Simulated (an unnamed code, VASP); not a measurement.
# LiCe in two plane-wave programs

Wanted: the spread between two codes on one cell, functional and k mesh. The cell is invented: As first built, before any earlier steps moved the atoms (in the runner's words): it takes the LiPb structure with some of its atoms replaced by other elements, volume scaled by an estimate. It may not be a known or stable phase. The cell is taken from a series of VASP runs on this material, whose earlier steps may have relaxed, scaled or displaced it; both programs get it as it stands.

Method: plane waves, with VASP 6.6.1 beside it; relaxation of cell and atoms at r2SCAN with rVV10, in the unnamed code.

In doubt: a part-filled 4f shell, where there is one, can sit in one of many states, so energies may not be the lowest and differences between runs may mislead; derivatives with an open 4f shell can jump between states, which bears on forces and vibrations.

**1. The starting structure**

Symmetry: Pm-3m, No. 221, cubic system. Conventional cell: a = 3.766 Å, b = 3.766 Å, c = 3.766 Å, α = 90.00°, β = 90.00°, γ = 90.00°. Nearest to Ce lie 8 Li at 3.26 Å. Nearest to Li lie 8 Ce at 3.26 Å. As first built, before any earlier steps moved the atoms (in the runner's words): sites of the LiPb structure (space group 166) filled with other elements, volume scaled by an estimate. Farther neighbours are not listed.

Coordinates:

```
Ce Li
1.0
     3.76570    0.00000    0.00000
     0.00000    3.76570    0.00000
     0.00000    0.00000    3.76570
Ce Li
1 1
Direct
  0.00000 0.00000 0.00000
  0.50000 0.50000 0.50000
```

**2. VASP: relaxation of cell and atoms, r2SCAN with rVV10**

The relaxed volume is the usual yardstick between codes: its relative difference is about their pressure difference at one cell divided by the bulk modulus.

Lines of VASP's logs that name or quote its potential files are left out.

Contents of INCAR:

```
SYSTEM = LiCe
PREC = Accurate
ENCUT = 650
EDIFF = 1E-06
NELM = 100
ISMEAR = 0
SIGMA = 0.05
LREAL = .FALSE.
ALGO = Normal
METAGGA = R2SCAN
LUSE_VDW = .TRUE.
IVDW_NL = 2
BPARAM = 11.95
CPARAM = 0.0093
LASPH = .TRUE.
NBANDS = 14
ISPIN = 2
MAGMOM = 1 0
LMAXMIX = 6
LORBIT = 11
LWAVE = .FALSE.
LCHARG = .FALSE.
IBRION = 2
NSW = 60
ISIF = 3
EDIFFG = -0.01
```

Contents of POSCAR:

```
LiCe
1.0
    3.7656982000      0.0000000000      0.0000000000
    0.0000000000      3.7656982000      0.0000000000
    0.0000000000      0.0000000000      3.7656982000
Ce Li
1 1
Direct
    0.0000000000      0.0000000000      0.0000000000
    0.5000000000      0.5000000000      0.5000000000
```

Contents of KPOINTS:

```
Automatic mesh
0
Gamma
6 6 6
0 0 0
```

PAW data sets: Ce and Li_sv (PBE family, release 64).

Run with:

```console
$ mpirun -np 1 vasp_std
```

Numbers of over 12 decimals in the logs are rounded to 6 here.

The log of the run:

```text
[banner, memory and clock lines left out]
running    1 mpi-ranks, on    1 nodes
 distrk:  each k-point on    1 cores,    1 groups
 distr:  one band on    1 cores,    1 groups

 POSCAR found type information on POSCAR CeLi
 POSCAR found :  2 types and       2 ions
|                                                                             |
|               ----> ADVICE to this user running VASP <----                  |
|                                                                             |
|     You have switched on vdW-DFT.                                           |
|     This routine was written and supplied by Jiri Klimes. We recommend      |
|     that you carefully read and cite the following publications:            |
|       J. Klimes, D.R. Bowler, A. Michelides                                 |
|          J. Phys.: Cond Matt. 22 022201 (2010)                              |
|       J. Klimes, D.R. Bowler, A. Michelides                                 |
|          Phys. Rev. B. 83, 195131 (2011)                                    |
|     and references therein.                                                 |
|                                                                             |

|                                                                             |
|               ----> ADVICE to this user running VASP <----                  |
|                                                                             |
|     You enforced a specific xc type in the INCAR file but a different       |
|     [... a line on the potential file left out ...]
|     I HOPE YOU KNOW WHAT YOU ARE DOING!                                     |
|                                                                             |

 LDA part: xc-table for (None), standard interpolation
 POSCAR, INCAR and KPOINTS ok, starting setup
 FFT: planning ... GRIDC
 FFT: planning ... GRID_SOFT
 FFT: planning ... GRID
 WAVECAR not read
 entering main loop
       N       E                     dE             d eps       ncg     rms          rms(c)
Total rVV10 correction in eV:      0.3987889    17.2173546
DAV:   1     0.110629293729E+03    0.11063E+03   -0.73767E+03  1120   0.144E+03
DAV:   2    -0.213465317271E+02   -0.13198E+03   -0.12497E+03  1516   0.240E+02
DAV:   3    -0.342228952150E+02   -0.12876E+02   -0.12458E+02  1200   0.910E+01
DAV:   4    -0.366195809893E+02   -0.23967E+01   -0.22918E+01  2164   0.268E+01
DAV:   5    -0.367103814715E+02   -0.90800E-01   -0.90734E-01  1430   0.676E+00    0.706E+00
Total rVV10 correction in eV:      0.3834702    17.2173549
DAV:   6    -0.361279219430E+02    0.58246E+00   -0.32524E+01  1812   0.214E+01    0.367E+01
Total rVV10 correction in eV:      0.3957498    17.2173546
DAV:   7    -0.319695120044E+02    0.41584E+01   -0.27772E+01  1776   0.205E+01    0.664E+00
Total rVV10 correction in eV:      0.3945686    17.2173548
DAV:   8    -0.321041478956E+02   -0.13464E+00   -0.10406E+00  1624   0.722E+00    0.272E+00
Total rVV10 correction in eV:      0.3944687    17.2173548
DAV:   9    -0.321399810101E+02   -0.35833E-01   -0.12658E-01  1972   0.215E+00    0.113E+00
Total rVV10 correction in eV:      0.3957144    17.2173548
DAV:  10    -0.321836334931E+02   -0.43652E-01   -0.53740E-02  1890   0.251E+00    0.620E-01
Total rVV10 correction in eV:      0.3974074    17.2173548
DAV:  11    -0.322319159912E+02   -0.48282E-01   -0.98823E-02  1860   0.251E+00    0.332E+00
Total rVV10 correction in eV:      0.3970126    17.2173548
DAV:  12    -0.322068873979E+02    0.25029E-01   -0.17093E-02  1844   0.131E+00    0.198E+00
Total rVV10 correction in eV:      0.3968282    17.2173548
DAV:  13    -0.321910264753E+02    0.15861E-01   -0.17779E-02  1874   0.107E+00    0.352E-01
Total rVV10 correction in eV:      0.3966748    17.2173548
DAV:  14    -0.321926512057E+02   -0.16247E-02   -0.18703E-03  1848   0.399E-01    0.200E-01
Total rVV10 correction in eV:      0.3966296    17.2173548
DAV:  15    -0.321928179021E+02   -0.16670E-03   -0.44856E-04  2016   0.194E-01    0.941E-02
Total rVV10 correction in eV:      0.3966412    17.2173548
DAV:  16    -0.321930836167E+02   -0.26571E-03   -0.23183E-04  1840   0.173E-01    0.157E-01
Total rVV10 correction in eV:      0.3967839    17.2173548
DAV:  17    -0.321931327515E+02   -0.49135E-04   -0.37632E-04  1882   0.205E-01    0.684E-02
Total rVV10 correction in eV:      0.3967971    17.2173548
DAV:  18    -0.321931577326E+02   -0.24981E-04   -0.50885E-05  1482   0.542E-02    0.688E-02
Total rVV10 correction in eV:      0.3967817    17.2173548
DAV:  19    -0.321931549446E+02    0.27880E-05   -0.28642E-05  1836   0.474E-02    0.191E-02
Total rVV10 correction in eV:      0.3967797    17.2173548
DAV:  20    -0.321931598855E+02   -0.49408E-05   -0.68869E-06  1754   0.211E-02    0.140E-02
Total rVV10 correction in eV:      0.3967711    17.2173548
DAV:  21    -0.321931601880E+02   -0.30252E-06   -0.34153E-06  1766   0.171E-02
Total rVV10 correction in eV:      0.3967338    17.2173548
Total rVV10 correction in eV:      0.3967647    17.2173548
   1 F= -.32193160E+02 E0= -.32188037E+02  d E =-.321932E+02  mag=     1.6547
 curvature:   0.00 expect dE= 0.000E+00 dE for cont linesearch  0.000E+00
 trial: gam= 0.00000 g(F)=  0.000E+00 g(S)=  0.191E-06 ort = 0.000E+00 (trialstep = 0.100E+01)
 search vector abs. value=  0.192E-06
 reached required accuracy - stopping structural energy minimisation
```

OUTCAR, selected parts (step 2):

```text
ion  position               nearest neighbor table
   1  0.000  0.000  0.000-
   2  0.500  0.500  0.500-

  LATTYP: Found a simple cubic cell.
 ALAT       =     3.7656982000

 Subroutine GETGRP returns: Found 48 space group operations
 (whereof 48 operations were pure point group operations)

The static configuration has the point symmetry O_h .

 Found     20 irreducible k-points:

   k-points           NKPTS =     20   k-points in BZ     NKDIM =     20   number of bands    NBANDS=     14

   dimension x,y,z NGX =    32 NGY =   32 NGZ =   32
   dimension x,y,z NGXF=    64 NGYF=   64 NGZF=   64

   ENCUT  =  650.0 eV  47.77 Ry    6.91 a.u.   7.83  7.83  7.83*2*pi/ulx,y,z

   NELECT =      15.0000    total number of electrons

 k-points in reciprocal lattice and weights: Automatic mesh
   0.00000000  0.00000000  0.00000000       0.005
   0.16666667  0.00000000  0.00000000       0.028
   0.33333333  0.00000000  0.00000000       0.028
   0.50000000  0.00000000  0.00000000       0.014
   0.16666667  0.16666667  0.00000000       0.056
   0.33333333  0.16666667  0.00000000       0.111
   0.50000000  0.16666667  0.00000000       0.056
   0.33333333  0.33333333  0.00000000       0.056
   0.50000000  0.33333333  0.00000000       0.056
[...]
0.50000000  0.50000000  0.33333333       0.028
   0.50000000  0.50000000  0.50000000       0.005

 average (electrostatic) potential at core
       1 -84.8717       2 -64.2191

 E-fermi :   4.8189

 spin component 1
 k-point     1 :       0.0000    0.0000    0.0000
  band No.  band energies     occupation
    ...
      7       4.0343      1.00000
      8       4.0343      1.00000
      9       4.7714      0.91012
     10       4.7714      0.91012
     11       4.7717      0.90903
     12       5.6266      0.00000
     13       5.6266      0.00000
     14       5.6273      0.00000

 k-point     2 :       0.1667    0.0000    0.0000
  band No.  band energies     occupation
    ...
      7       4.1598      1.00000
      8       4.3389      1.00000
      9       4.7716      0.90914
     10       4.7890      0.80101
     11       4.7892      0.79908
     12       5.5533      0.00000
     13       5.6447      0.00000
     14       5.6454      0.00000

 k-point     3 :       0.3333    0.0000    0.0000
  band No.  band energies     occupation
    ...
      5     -13.4002      1.00000
      6       2.0111      1.00000
      7       4.4365      1.00000
      8       4.7687      0.92212
      9       4.7752      0.89169
     10       4.8323      0.35189
     11       4.8326      0.34910
     12       5.4757      0.00000
     13       5.7136      0.00000
     14       5.7143      0.00000

 k-point     4 :       0.5000    0.0000    0.0000
  band No.  band energies     occupation
    ...
      5     -13.3839      1.00000
      6       2.4644      1.00000
      7       4.5861      1.00000
      8       4.6354      1.00000
      9       4.7840      0.83791
     10       4.8605      0.11919
     11       4.8608      0.11757
     12       5.6198      0.00000
     13       5.8111      0.00000
     14       5.8118      0.00000

 k-point     5 :       0.1667    0.1667    0.0000
  band No.  band energies     occupation
    ...
      6       1.6178      1.00000
      7       4.3111      1.00000
      8       4.5024      1.00000
      9       4.8081      0.61909
     10       4.8166      0.52546
     11       4.8420      0.25639
     12       5.4962      0.00000
     13       5.6301      0.00000
     14       5.6648      0.00000

 k-point     6 :       0.3333    0.1667    0.0000
  band No.  band energies     occupation
    ...
      4     -13.5656      1.00000
      5     -13.3852      1.00000
      6       2.4329      1.00000
      7       4.3287      1.00000
      8       4.6310      1.00000
      9       4.8546      0.15639
     10       4.9066      0.00656
     11       5.0148      0.00000
     12       5.4875      0.00000
     13       5.7256      0.00000
    ...

  Total        0.0016267      0.0016267      0.0016267      0.0000000      0.0000000     -0.0000000
  in kB        0.0488066      0.0488066      0.0488066      0.0000000      0.0000000     -0.0000000
  external PRESSURE =       0.0488066 kB  Pullay stress =       0.0000000 kB

  energy-cutoff  :      650.00
  volume of cell :       53.40
      direct lattice vectors                 reciprocal lattice vectors
     3.765698200  0.000000000  0.000000000     0.265555004  0.000000000  0.000000000
     0.000000000  3.765698200  0.000000000     0.000000000  0.265555004  0.000000000
     0.000000000  0.000000000  3.765698200     0.000000000  0.000000000  0.265555004

 POSITION                                       TOTAL-FORCE (eV/Angst)
 -----------------------------------------------------------------------------------
      0.00000      0.00000      0.00000         0.000000      0.000000      0.000000
      1.88285      1.88285      1.88285         0.000000      0.000000      0.000000
 -----------------------------------------------------------------------------------
    total drift:                                0.000000      0.000000     -0.000000

  FREE ENERGIE OF THE ION-ELECTRON SYSTEM (eV)
  ---------------------------------------------------
  free  energy   TOTEN  =       -32.1931601880 eV

  energy  without entropy=      -32.1829144944  energy(sigma->0) =      -32.18803734

 reached required accuracy - stopping structural energy minimisation

 total charge
# of ion       s       p       d       f       tot
--------------------------------------------------
    1        2.143   5.659   0.806   1.047   9.655
    2        2.044   0.023   0.000   0.000   2.068
--------------------------------------------------
tot          4.188   5.682   0.806   1.047  11.723

 magnetization (x)
# of ion       s       p       d       f       tot
--------------------------------------------------
    1        0.005   0.006   0.204   0.977   1.192
    2        0.002   0.003   0.000   0.000   0.004
--------------------------------------------------
tot          0.006   0.008   0.204   0.977   1.196

[... 6 further parts left out ...]
```

CONTCAR:

```
LiCe
   1.00000000000000
     3.7656982000000001    0.0000000000000000    0.0000000000000000
     0.0000000000000000    3.7656982000000001    0.0000000000000000
     0.0000000000000000    0.0000000000000000    3.7656982000000001
  Ce              Li
     1     1
Direct
     0.0000000000000000    0.0000000000000000    0.0000000000000000
     0.5000000000000000    0.5000000000000000    0.5000000000000000
```

Without U or exact exchange, f electrons of an open shell come out too delocalised. SCAN-type functionals tend to overstate the moments of itinerant magnets.

[end of part 1 of 2]

[Lines on the potential files, build, host, timing and source positions are cut from VASP's logs without a mark.]

[Logs are printed without paths, hosts, clocks, repeated set-up lines and the standing remarks that a program may print on its own settings, such as how far it seeks lower states.]

[Hosts, paths, dates, database ids (printed as entryN), source tags and the programs' standing remarks are cut or masked in the printed files.]
